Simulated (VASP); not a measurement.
Calculation: PBE GGA, VASP's PBE PAW potentials (set 64) (plane waves; VASP).

A VASP calculation is set up with these files.

POSCAR:
```
Li
1
   -1.3664898005     1.3664898005     1.3664898005
    1.3664898005    -1.3664898005     1.3664898005
    1.3664898005     1.3664898005    -1.3664898005
Li
1
Direct
  1.0000000000   1.0000000000   0.0000000000
```

INCAR:
```
! general
SYSTEM =Li
PREC   =Accurate
ENCUT  =600
LREAL  =.False.
LASPH  =.True.

! electronic loop
EDIFF  =1E-7
NELM   =100
ALGO   =Normal

! smearing
ISMEAR =1
SIGMA  =0.1

! functional
GGA    =PE

! ions
IBRION =2
NSW    =40
ISIF   =3
EDIFFG =-0.01
PSTRESS=300

! output
LWAVE  =.False.
LCHARG =.False.
```

File KPOINTS:
```
Automatic mesh
0
gamma
 14 14 14
```

POTCAR, in this order: Li_sv (PBE.64 set). Program: vasp_std.

Output

### OSZICAR
```
       N       E                     dE             d eps       ncg     rms          rms(c)
DAV:   1     0.121846461385E+01    0.12185E+01   -0.90962E+02  1105   0.505E+02
DAV:   2    -0.120421059804E+01   -0.24227E+01   -0.21671E+01  1450   0.558E+01
DAV:   3    -0.130989101241E+01   -0.10568E+00   -0.10552E+00  1255   0.829E+00
DAV:   4    -0.131143974744E+01   -0.15487E-02   -0.15487E-02  1380   0.782E-01
DAV:   5    -0.131146135061E+01   -0.21603E-04   -0.21603E-04  1285   0.608E-02    0.976E-01
DAV:   6    -0.132195729875E+01   -0.10496E-01   -0.22973E-03  1205   0.369E-01    0.627E-01
DAV:   7    -0.132969926728E+01   -0.77420E-02   -0.78090E-03  1080   0.700E-01    0.355E-02
DAV:   8    -0.132968206908E+01    0.17198E-04   -0.84477E-05  1195   0.101E-01    0.103E-02
DAV:   9    -0.132968197731E+01    0.91769E-07   -0.63900E-06  1165   0.362E-02    0.125E-03
DAV:  10    -0.132968147067E+01    0.50664E-06   -0.15622E-07  1480   0.503E-03    0.304E-04
DAV:  11    -0.132968136411E+01    0.10656E-06   -0.50467E-08  1090   0.258E-03    0.111E-04
DAV:  12    -0.132968134212E+01    0.21992E-07   -0.46435E-09   550   0.100E-03
   1 F= 0.58144697E+00 E0= 0.58165088E+00  d E =0.581447E+00
       N       E                     dE             d eps       ncg     rms          rms(c)
DAV:   1    -0.132616862781E+01    0.35127E-02   -0.36170E-04  1185   0.201E-01    0.340E-02
DAV:   2    -0.132616237625E+01    0.62516E-05   -0.18788E-05  1180   0.445E-02    0.205E-02
DAV:   3    -0.132616056069E+01    0.18156E-05   -0.81053E-06  1585   0.207E-02    0.314E-03
DAV:   4    -0.132616000108E+01    0.55961E-06   -0.41282E-07   990   0.771E-03    0.832E-04
DAV:   5    -0.132616017405E+01   -0.17297E-06   -0.47856E-08   570   0.285E-03    0.612E-05
DAV:   6    -0.132616022107E+01   -0.47018E-07   -0.12040E-08   520   0.160E-03
   2 F= 0.58143403E+00 E0= 0.58163474E+00  d E =-.129469E-04
```

OUTCAR:
```
------------------------ aborting loop because EDIFF is reached ----------------------------------------
  FORCE on cell =-STRESS in cart. coord.  units (eV):
  Direction    XX          YY          ZZ          XY          YZ          ZX
  --------------------------------------------------------------------------------------
  Total        1.9056970      1.9056970      1.9056970      0.0000000      0.0000000     -0.0000000
  in kB      299.7016284    299.7016284    299.7016284      0.0000000      0.0000000     -0.0000000
  external PRESSURE =      -0.2983716 kB  Pullay stress =     300.0000000 kB
  volume of cell :       10.19
      direct lattice vectors                 reciprocal lattice vectors
    -1.365646974  1.365646974  1.365646974     0.000000000  0.366126832  0.366126832
     1.365646974 -1.365646974  1.365646974     0.366126832  0.000000000  0.366126832
     1.365646974  1.365646974 -1.365646974     0.366126832  0.366126832  0.000000000
 POSITION                                       TOTAL-FORCE (eV/Angst)
 -----------------------------------------------------------------------------------
     -1.36565      1.36565      1.36565        -0.000000     -0.000000      0.000000
 -----------------------------------------------------------------------------------
    total drift:                               -0.000000     -0.000000      0.000000
  FREE ENERGIE OF THE ION-ELECTRON SYSTEM (eV)
  ---------------------------------------------------
  free  energy   TOTEN  =        -1.3261602211 eV

  energy  without entropy=       -1.3255580776  energy(sigma->0) =       -1.32595951
  enthalpy is  TOTEN    =         0.5814340261 eV   P V=        1.9075942472

 reached required accuracy - stopping structural energy minimisation
```
(Selected blocks of OUTCAR.)

**CONTCAR**
```
Li
   1.00000000000000
    -1.3656469741840576    1.3656469741840576    1.3656469741840576
     1.3656469741840576   -1.3656469741840576    1.3656469741840576
     1.3656469741840576    1.3656469741840576   -1.3656469741840576
  Li
     1
Direct
     1.0000000000000000    0.0000000000000000    0.0000000000000000
```

The compound is Li in the bcc structure. This run relaxes it under an external pressure of 30 GPa. Symmetry was kept, so distortions that lower it aren't found.
